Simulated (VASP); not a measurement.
# ZrCl2 (space group R3m): computed properties

The numbers are results of PBEsol GGA, VASP's PBE PAW potentials (set 64) (plane waves; VASP), not measurements.

```json
{
  "space_group": "R3m (160)",
  "cell": "a = 3.3594 Å, b = 3.3594 Å, c = 19.8819 Å, α = 90.00°, β = 90.00°, γ = 120.00°",
  "volume_per_atom": "21.59 Å^3/atom",
  "band gap (over mesh and band path)": "0.82 eV",
  "smallest direct gap (over mesh and band path)": "1.54 eV",
  "band_gap_with_spin_orbit_coupling": "0.80 eV",
  "density": "4.16 g/cm³"
}
```

```cif
data_Cl6Zr3
_chemical_formula_sum 'Zr3 Cl6'
_space_group_name_H-M_alt 'R3m :H'
_space_group_IT_number 160
_space_group_name_Hall 'R 3 -2"'
_cell_length_a 3.35940
_cell_length_b 3.35940
_cell_length_c 19.88191
_cell_angle_alpha 90.000
_cell_angle_beta 90.000
_cell_angle_gamma 120.000
loop_
_atom_site_label
_atom_site_type_symbol
_atom_site_symmetry_multiplicity
_atom_site_Wyckoff_symbol
_atom_site_fract_x
_atom_site_fract_y
_atom_site_fract_z
_atom_site_occupancy
Zr1 Zr 3 a 0.00000 0.00000 0.99992 1
Cl1 Cl 3 a 0.00000 0.00000 0.58131 1
Cl2 Cl 3 a 0.00000 0.00000 0.75188 1
```
(The calculation used a cell of 3 atoms; values per cell refer to that cell.)

The path is coarsely sampled, so an indirect gap can come out somewhat too large. Without a dispersion term in the relaxation, distances and binding between the weakly bound layers, chains or molecules are unreliable, and so is what depends on them.

The structure comes from a computed database's ZrCl2 entry (R3m); how it stands against other phases isn't given here. It was relaxed first. Symmetry was kept, so distortions that lower it aren't found.
